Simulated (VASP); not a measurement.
# NiS2 (Fm-3m) in VASP: further runs

The runs below take NiS2 through single point, relaxation of cell and atoms, with PBE.

Everything below comes from runs of VASP 6.6.1. Logs are shortened: lines on timing, memory, paths and dates and some standing lists are left out, and cuts for length are marked.

**1. The cell of the first run**

It takes space group Fm-3m (No. 225, cubic). Conventional cell: a = 5.694 Å, b = 5.694 Å, c = 5.694 Å, α = 90.00°, β = 90.00°, γ = 90.00°. Ni (site symmetry m-3m) has 8 S at 2.47 Å within 3.3 Å. Within 3.3 Å of S (site symmetry -43m) lie 4 Ni at 2.47 Å and 6 S at 2.85 Å.

**2. Single point, PBE, collinear spin, ferromagnetic start (atoms taken out)**

INCAR

```
PREC = Accurate ; ENCUT = 600
EDIFF = 1E-6 ; ISMEAR = 0
SIGMA = 0.1 ; LREAL = False
LASPH = True ; NELM = 200
ALGO = Normal ; ISIF = 2
LWAVE = False ; LCHARG = False
ISPIN = 2 ; MAGMOM = 2 0 0
LORBIT = 11 ; LMAXMIX = 4
GGA = PE ; NBANDS = 22
GGA_COMPAT = False
```

KPOINTS

```
Automatic mesh
0
Gamma
  6 6 6
```

POSCAR

```
NiS2
1.0
    0.0000000000      2.8468277431      2.8468277431
    2.8468277431      0.0000000000      2.8468277431
    2.8468277431      2.8468277431      0.0000000000
Ni S
1 2
Direct
    0.0000000000      0.0000000000      0.0000000000
    0.2500000000      0.2500000000      0.2500000000
    0.7500000000      0.7500000000      0.7500000000
```

Potentials or basis: VASP PAW PBE potentials, release 64 (Ni, S).

Launch:

```sh
cat potpaw_PBE.64/Ni/POTCAR potpaw_PBE.64/S/POTCAR > POTCAR
mpirun -np 1 vasp_std > vasp.out
```

OUTCAR:

```text
PREC = Accurate
   ENCUT = 600
   EDIFF = 1E-6
   ISMEAR = 0
   LREAL = False
   LASPH = True
   NELM = 200
   ISIF = 2
   ISPIN = 2
   LORBIT = 11
   GGA = PE

 ion  position               nearest neighbor table
   1  0.000  0.000  0.000-   3 2.47   3 2.47   3 2.47   2 2.47   2 2.47   2 2.47   3 2.47   2 2.47

   2  0.250  0.250  0.250-   1 2.47   1 2.47   1 2.47   1 2.47
   3  0.750  0.750  0.750-   1 2.47   1 2.47   1 2.47   1 2.47

  LATTYP: Found a face centered cubic cell.
 ALAT       =     5.6936554862

  Lattice vectors:

 A1 = (   0.0000000000,   2.8468277431,   2.8468277431)
 A2 = (   2.8468277431,   0.0000000000,   2.8468277431)
 A3 = (   2.8468277431,   2.8468277431,   0.0000000000)

Analysis of symmetry for initial positions (statically):
=====================================================================
 Subroutine PRICEL returns:
 Original cell was already a primitive cell.

 Routine SETGRP: Setting up the symmetry group for a
 face centered cubic supercell.

 Subroutine GETGRP returns: Found 48 space group operations
 (whereof 48 operations were pure point group operations)
 out of a pool of 48 trial point group operations.

The static configuration has the point symmetry O_h .

Analysis of symmetry for dynamics (positions and initial velocities):
=====================================================================
 Subroutine PRICEL returns:
 Original cell was already a primitive cell.

 Routine SETGRP: Setting up the symmetry group for a
 face centered cubic supercell.

 Subroutine GETGRP returns: Found 48 space group operations
 (whereof 48 operations were pure point group operations)
 out of a pool of 48 trial point group operations.

The dynamic configuration has the point symmetry O_h .

Analysis of structural, dynamic, and magnetic symmetry:
=====================================================================
 Subroutine PRICEL returns:
 Original cell was already a primitive cell.

 Routine SETGRP: Setting up the symmetry group for a
 face centered cubic supercell.

 Subroutine GETGRP returns: Found 48 space group operations
 (whereof 48 operations were pure point group operations)
 out of a pool of 48 trial point group operations.

The overall configuration has the point symmetry O_h .

 Subroutine INISYM returns: Found 48 space group operations
 (whereof 48 operations are pure point group operations),
 and found     1 'primitive' translations

----------------------------------------------------------------------------------------

                                     Primitive cell

  volume of cell :      46.1438

  direct lattice vectors                    reciprocal lattice vectors
     0.000000000  2.846827743  2.846827743    -0.175634090  0.175634090  0.175634090
     2.846827743  0.000000000  2.846827743     0.175634090 -0.175634090  0.175634090
     2.846827743  2.846827743  0.000000000     0.175634090  0.175634090 -0.175634090

  length of vectors
     4.026022404  4.026022404  4.026022404     0.304207167  0.304207167  0.304207167

  position of ions in fractional coordinates (direct lattice)
     0.000000000  0.000000000  0.000000000
     0.250000000  0.250000000  0.250000000
     0.750000000  0.750000000  0.750000000

  ion indices of the primitive-cell ions
   primitive index   ion index
                 1           1
                 2           2
                 3           3

----------------------------------------------------------------------------------------

 KPOINTS: Automatic mesh

Automatic generation of k-mesh.
 Grid dimensions read from file:
 generate k-points for:    6    6    6

 Generating k-lattice:

  Cartesian coordinates                     Fractional coordinates (reciprocal lattice)
    -0.029272348  0.029272348  0.029272348     0.166666667  0.000000000  0.000000000
     0.029272348 -0.029272348  0.029272348     0.000000000  0.166666667  0.000000000
     0.029272348  0.029272348 -0.029272348     0.000000000  0.000000000  0.166666667

  Length of vectors
     0.050701195  0.050701195  0.050701195

  Shift w.r.t. Gamma in fractional coordinates (k-lattice)
     0.000000000  0.000000000  0.000000000

 Subroutine IBZKPT returns following result:
 ===========================================

 Found     16 irreducible k-points:

 Following reciprocal coordinates:
            Coordinates               Weight
  0.000000  0.000000  0.000000      1.000000
  0.166667  0.000000  0.000000      8.000000
  0.333333  0.000000  0.000000      8.000000
  0.500000  0.000000  0.000000      4.000000
  0.166667  0.166667  0.000000      6.000000
  0.333333  0.166667  0.000000     24.000000
[... 8 lines left out ...]
 -0.333333  0.333333  0.166667     24.000000
 -0.333333  0.500000  0.166667     12.000000
   k-points           NKPTS =     16   k-points in BZ     NKDIM =     16   number of bands    NBANDS=     22
   number of dos      NEDOS =    301   number of ions     NIONS =      3
   total plane-waves  NPLWV =  32768
   dimension x,y,z NGX =    32 NGY =   32 NGZ =   32
   dimension x,y,z NGXF=    64 NGYF=   64 NGZF=   64
   ions per type =               1   2
   NGX,Y,Z   is equivalent  to a cutoff of  13.21, 13.21, 13.21 a.u.
   NGXF,Y,Z  is equivalent  to a cutoff of  26.43, 26.43, 26.43 a.u.
 SYSTEM =  unknown system
   PREC   = accura    normal or accurate (medium, high low for compatibility)
   ISTART =      0    job   : 0-new  1-cont  2-samecut
   ICHARG =      2    charge: 1-file 2-atom 10-const
   ISPIN  =      2    spin polarized calculation?
   LNONCOLLINEAR =      F non collinear calculations
   LSORBIT =      F    spin-orbit coupling
   LASPH  =      T    aspherical Exc in radial PAW
   ENCUT  =  600.0 eV  44.10 Ry    6.64 a.u.   8.04  8.04  8.04*2*pi/ulx,y,z
   NELM   =    200;   NELMIN=  2; NELMDL= -5     # of ELM steps
   EDIFF  = 0.1E-05   stopping-criterion for ELM
   LREAL  =      F    real-space projection
   EDIFFG = 0.1E-04   stopping-criterion for IOM
   NSW    =      0    number of steps for IOM
   IBRION =     -1    ionic relax: 0-MD 1-quasi-New 2-CG
   NFREE  =      0    steps in history (QN), initial steepest desc. (CG)
   ISIF   =      2    stress and relaxation
   ISYM   =      2    0-nonsym 1-usesym 2-fastsym
   POTIM  = 0.5000    time-step for ionic-motion
   TEBEG  =    0.0;   TEEND  =   0.0 temperature during run
   PSTRESS=    0.0 pullay stress
   NELECT =      22.0000    total number of electrons
   NUPDOWN=      -1.0000    fix difference up-down
   EMIN   =  10.00;   EMAX   =-10.00  energy-range for DOS
   EFERMI =   0.00;   METHOD = LEGACY
   ISMEAR =     0;   SIGMA  =   0.10  broadening in eV -4-tet -1-fermi 0-gaus
   EFERMI_NEDOS =   21; number of points for ismear=-14 and -15
   IALGO  =     38    algorithm
   IMIX   =      4    mixing-type and parameters
     AMIX     =   0.40;   BMIX     =  1.00
     AMIX_MAG =   1.60;   BMIX_MAG =  1.00
  volume/ion in A,a.u.               =      15.38       103.80
  Fermi-wavevector in a.u.,A,eV,Ry     =   1.278923  2.416815 22.254302  1.635645
  Thomas-Fermi vector in A             =   2.411438
   LORBIT       =     11    0 simple, 1 ext, 2 COOP (PROOUT), +10 PAW based schemes
   GGA     = PE    functional components
   LHFCALC =     F    Hartree Fock is set to
   AEXX    =    0.0000 exact exchange contribution
   IVDW    =     0    specifies the selected vdW correction
   LEPSILON=     F    determine dielectric tensor
   LRPA    =     F    only Hartree local field effects (RPA)
 spin polarized calculation
 Gauss-broadening in eV      SIGMA  =   0.10
  energy-cutoff  :      600.00
  volume of cell :       46.14
 maximum number of plane-waves:      1572
   NGX = 17   NGY = 17   NGZ = 17

 number of electron      22.0000007 magnetization       0.6751018

 Free energy of the ion-electron system (eV)
  ---------------------------------------------------
  ext. energy  EPLUGINS =         0.00000000
  ---------------------------------------------------
  free energy    TOTEN  =       -13.11621442 eV

  energy without entropy =      -13.10820229  energy(sigma->0) =      -13.11220836

 E-fermi :   7.5988     XC(G=0): -11.0504

 val. band max:        7.5148585533   @ k =   0.3333   0.1667   0.0000
 cond. band min:       7.6600696338   @ k =   0.5000   0.1667   0.0000
 fundamental gap:      0.1452110805
 Fermi energy:         7.5987688008

 spin component 1

 k-point     1 :       0.0000    0.0000    0.0000
  band No.  band energies     occupation
      1      -8.6249      1.00000
      2      -3.1503      1.00000
      3       1.8767      1.00000
      4       1.8767      1.00000
      5       1.8767      1.00000
      6       5.1000      1.00000
[... 14 lines left out ...]
     21      25.5555      0.00000
     22      25.5555      0.00000
[... 351 lines left out ...]
 k-point    16 :      -0.3333    0.5000    0.1667
  band No.  band energies     occupation
      1      -6.3443      1.00000
      2      -5.5826      1.00000
      3      -0.1490      1.00000
      4       0.9388      1.00000
      5       2.6358      1.00000
      6       4.0836      1.00000
[... 14 lines left out ...]
     21      20.4506      0.00000
     22      22.0229      0.00000
 Fermi energy:         7.5987688008

 spin component 2

 k-point     1 :       0.0000    0.0000    0.0000
  band No.  band energies     occupation
      1      -8.5315      1.00000
      2      -3.0314      1.00000
      3       2.0829      1.00000
      4       2.0829      1.00000
      5       2.0829      1.00000
      6       5.3923      1.00000
[... 14 lines left out ...]
     21      25.6712      0.00000
     22      25.6712      0.00000
[... 352 lines left out ...]
  band No.  band energies     occupation
      1      -6.2385      1.00000
      2      -5.4706      1.00000
      3      -0.0776      1.00000
      4       1.0246      1.00000
      5       2.7645      1.00000
      6       4.4392      1.00000
[... 14 lines left out ...]
     21      20.5186      0.00000
     22      22.1048      0.00000

------------------------ aborting loop because EDIFF is reached ----------------------------------------

  FORCE on cell =-STRESS in cart. coord.  units (eV):
  Direction    XX          YY          ZZ          XY          YZ          ZX
  --------------------------------------------------------------------------------------
  -------------------------------------------------------------------------------------
  Total        0.0767647      0.0767647      0.0767647     -0.0000000      0.0000000      0.0000000
  in kB        2.6653762      2.6653762      2.6653762     -0.0000000      0.0000000      0.0000000
  external PRESSURE =       2.6653762 kB  Pullay stress =       0.0000000 kB

 VOLUME and BASIS-vectors are now :
 -----------------------------------------------------------------------------
  energy-cutoff  :      600.00
  volume of cell :       46.14
      direct lattice vectors                 reciprocal lattice vectors
     0.000000000  2.846827743  2.846827743    -0.175634090  0.175634090  0.175634090
     2.846827743  0.000000000  2.846827743     0.175634090 -0.175634090  0.175634090
     2.846827743  2.846827743  0.000000000     0.175634090  0.175634090 -0.175634090

 POSITION                                       TOTAL-FORCE (eV/Angst)
 -----------------------------------------------------------------------------------
      0.00000      0.00000      0.00000         0.000000      0.000000      0.000000
      1.42341      1.42341      1.42341         0.000000      0.000000      0.000000
      4.27024      4.27024      4.27024        -0.000000     -0.000000     -0.000000
 -----------------------------------------------------------------------------------
    total drift:                                0.000000     -0.000000      0.000000

  FREE ENERGIE OF THE ION-ELECTRON SYSTEM (eV)
  ---------------------------------------------------
  free  energy   TOTEN  =       -13.1162144186 eV

  energy  without entropy=      -13.1082022929  energy(sigma->0) =      -13.11220836

 total charge

# of ion       s       p       d       tot
------------------------------------------
    1        0.362   0.440   8.346   9.147
    2        1.424   2.141   0.000   3.565
    3        1.424   2.141   0.000   3.565
--------------------------------------------------
tot          3.210   4.721   8.346  16.277

 magnetization (x)

# of ion       s       p       d       tot
------------------------------------------
    1       -0.002  -0.003   0.476   0.470
    2        0.004   0.068   0.000   0.072
    3        0.004   0.068   0.000   0.072
--------------------------------------------------
tot          0.006   0.133   0.476   0.614
```

Run time: 87 s. Hardware: 1 thread of Intel Xeon 8481C, shared host; peak memory 0.21 GiB.

Results:

- Free energy: -13.1162 eV
- Pressure: 0.3 GPa
- Net moment: 0.68 μB per cell
- Site moments: Ni +0.47; S +0.07 μB
- Valence electrons inside the program's atomic spheres: Ni 9.15; S 3.56

Caveat: the cell differs from its parent crystal (atoms taken out); a cell with one magnetic atom can't hold antiferromagnetic order, which such compounds often take.

(Part 1 of 2 ends here.)
